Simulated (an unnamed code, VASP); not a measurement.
# C (amorphous carbon) in two plane-wave programs, part 2 of 2

Wanted: the spread between two codes on one cell, functional and k mesh. Of the first pair: The structure shown is the start of the unnamed-code relaxation below; VASP solves that cell, so the two are compared at the walk's first step.

VASP 6.6.1 and the unnamed code.

So far. Step 3 (VASP: single point, RPBE, start cell, pair 1): The run ends at a pressure of 24.42 GPa, with forces up to 5.2 eV/Å.

### 4. Comparison

Known differences besides the potentials themselves: the cutoff is 420 eV in the unnamed code and 520 eV in VASP (PREC = Accurate, projectors in real space); the unnamed code makes its cores anew for this functional, VASP keeps those of its PBE data sets. Total energies have different zeros and are not compared.

Forces on 10 of the 111 atoms, those with the largest forces and the largest differences (eV/Å; atoms numbered as in POSCAR):

```
atom        unnamed x, y, z           VASP x, y, z
  C3   0.042, 1.069, -1.222   0.003, 1.054, -1.244
  C6    0.457, 0.457, 0.315    0.445, 0.485, 0.284
 C16   -0.492, 3.833, 1.702   -0.488, 3.807, 1.696
 C43   3.317, -1.643, 0.959   3.334, -1.647, 0.973
 C55   4.080, -0.753, 2.853   4.075, -0.746, 2.863
 C60   0.759, 3.712, -3.526   0.756, 3.738, -3.524
 C72   -3.894, 0.080, 2.224   -3.911, 0.079, 2.221
 C83   3.554, -3.275, 0.367   3.569, -3.290, 0.393
 C84  -1.541, 3.336, -2.422  -1.532, 3.331, -2.400
C104  -0.557, 0.271, -1.519  -0.542, 0.226, -1.534
```

The forces differ by 14 meV/Å r.m.s., which is 1.0 % of the r.m.s. force of 1.448 eV/Å (both taken over all components).

### 5. The unnamed code: relaxation, RPBE

This run makes the geometry at which the two programs are then compared. The cell compared in this pair holds 720.62 Å³, against 697.06 Å³ for the pair before.

The structure compared here is the end of the unnamed-code relaxation.

This is the run of step 2 again, met here at its other cell.

### 6. VASP: single point, RPBE, relaxed cell, pair 2

The same cell, functional, mesh and smearing now go to VASP, with its own data sets.

INCAR reads:

```
SYSTEM = C
PREC = Accurate
ENCUT = 600
EDIFF = 1E-06
NELM = 120
ISMEAR = 0
SIGMA = 0.05
LREAL = Auto
ALGO = Normal
GGA = RP
NBANDS = 304
LORBIT = 11
LWAVE = .FALSE.
LCHARG = .FALSE.
ISIF = 2
LASPH = .TRUE.
GGA_COMPAT = .FALSE.
EFERMI = MIDGAP
KPAR = 8
```

POSCAR reads:

```
C
1.0
    8.8122190000     -0.0279390000      0.2645800000
   -0.0279390000      9.0373900000     -0.1264100000
    0.2645800000     -0.1264100000      9.0583390000
C
111
Direct
    0.8074800000      0.4262700000      0.3766800000
    0.9257000000      0.7038100000      0.3451800000
    0.5544700000      0.9517900000      0.3201900000
    0.7244000000      0.1309400000      0.1999500000
    0.1368200000      0.4885400000      0.2334400000
    0.0618300000      0.1626800000      0.6177700000
    0.9426400000      0.9492300000      0.7203200000
    0.2244700000      0.6120800000      0.9886800000
    0.1371300000      0.0879700000      0.8758400000
    0.7633500000      0.4252000000      0.9229000000
    0.5762500000      0.1247500000      0.3069000000
    0.5160600000      0.4256000000      0.3792900000
    0.6476000000      0.3607600000      0.4092300000
    0.8121200000      0.9355500000      0.9837600000
    0.4549500000      0.3855400000      0.9477300000
    0.0338800000      0.0929100000      0.0143500000
    0.9408900000      0.3655300000      0.4675700000
    0.9036200000      0.2201400000      0.5556600000
    0.5180000000      0.2848800000      0.8336800000
    0.5484100000      0.4909300000      0.1289500000
    0.1703600000      0.7521400000      0.5253900000
    0.7471800000      0.9863800000      0.5222900000
    0.4113300000      0.0720200000      0.0511800000
    0.1616700000      0.5931600000      0.8166300000
    0.7825200000      0.4150100000      0.7485000000
    0.7998600000      0.7702300000      0.9412300000
    0.1408500000      0.0700400000      0.3355800000
    0.6182700000      0.0529600000      0.6453200000
    0.7995300000      0.1271200000      0.4542600000
    0.3376800000      0.8359700000      0.5070400000
[... 75 atom lines left out ...]
    0.0544800000      0.0678900000      0.7328300000
    0.6717600000      0.5120000000      0.6626900000
    0.6600000000      0.5453600000      0.0065800000
    0.5338500000      0.3336500000      0.0782800000
    0.5518800000      0.8241300000      0.7715400000
    0.8223400000      0.4049800000      0.2074300000
```

KPOINTS reads:

```
Automatic mesh
0
Gamma
2 2 2
0 0 0
```

Potentials, in the order of the species: C (PBE family, release 64).

Run with:

```sh
$ mpirun -np 16 vasp_std
```

Numbers of over 12 decimals in the logs are rounded to 6 here.

Output:

```text
[banner, memory and clock lines left out]
running   16 mpi-ranks, on    1 nodes
[...]
[... a notice as in an earlier step ...]

 [... a notice as in an earlier step ...]

 LDA part: xc-table for (Slater+PW92), standard interpolation
 POSCAR, INCAR and KPOINTS ok, starting setup
[...]
entering main loop
       N       E                     dE             d eps       ncg     rms          rms(c)
DAV:   1     0.171712287139E+04    0.17171E+04   -0.25367E+05  4864   0.159E+03
DAV:   2    -0.769612666721E+03   -0.24867E+04   -0.23406E+04  5808   0.300E+02
DAV:   3    -0.926974103828E+03   -0.15736E+03   -0.15433E+03  6016   0.687E+01
DAV:   4    -0.931111601065E+03   -0.41375E+01   -0.41098E+01  6096   0.108E+01
[...]
DAV:  19    -0.896820716135E+03   -0.16974E-05   -0.47101E-05  5768   0.701E-03    0.929E-03
DAV:  20    -0.896820715839E+03    0.29650E-06   -0.14899E-05  3920   0.309E-03    0.509E-03
DAV:  21    -0.896820715805E+03    0.33771E-07   -0.17428E-06  3152   0.154E-03
   1 F= -.89682072E+03 E0= -.89681980E+03  d E =-.183929E-02
```

Parts of OUTCAR (step 6):

```text
  FREE ENERGIE OF THE ION-ELECTRON SYSTEM (eV)
  ---------------------------------------------------
  free  energy   TOTEN  =      -896.8207158050 eV

  energy  without entropy=     -896.8188765153  energy(sigma->0) =     -896.81979616
```

The run ends at a pressure of -0.12 GPa, with forces up to 0.062 eV/Å.

### 7. Differences

What differs besides the data sets and the points named for the pairs above, as far as they apply: the cutoff is 420 eV in the unnamed code and 600 eV in VASP (PREC = Accurate, projectors in real space). Total energies have different zeros and are not compared.

Compared:

```csv
quantity,unnamed code,VASP,difference
pressure (GPa),0.03,-0.12,+0.15
gap on the k mesh (eV),0.128,0.128,0.000
```

The largest component of a force difference here is 61 meV/Å. A gap on the mesh is an upper bound, since the band edges may lie between its points.

### 8. Summary of results

```
r.m.s. force difference (single point, RPBE, start cell, pair 1)   : 0.96 % of the r.m.s. force
r.m.s. force difference (single point, RPBE, relaxed cell, pair 2) : 16 meV/Å
```

In words: The r.m.s. force difference is 16 meV/Å (single point, RPBE, relaxed cell, pair 2), beyond the 12 meV/Å picked in this series as the mark of a large difference. What causes the difference of the single point, RPBE, relaxed cell, pair 2 pair stays open here. Such differences can come from data sets, numerical settings and the points named under the comparisons, not from the functional's error against experiment.

[Lines on the potential files, build, host, timing and source positions are cut from VASP's logs without a mark.]

[Logs are printed without paths, hosts, clocks, repeated set-up lines and the standing remarks that a program may print on its own settings, such as how far it seeks lower states.]

[Hosts, paths, dates, database ids (printed as entryN), source tags and the programs' standing remarks are cut or masked in the printed files.]

[VASP runs that did not converge can be left out without a line of their own.]
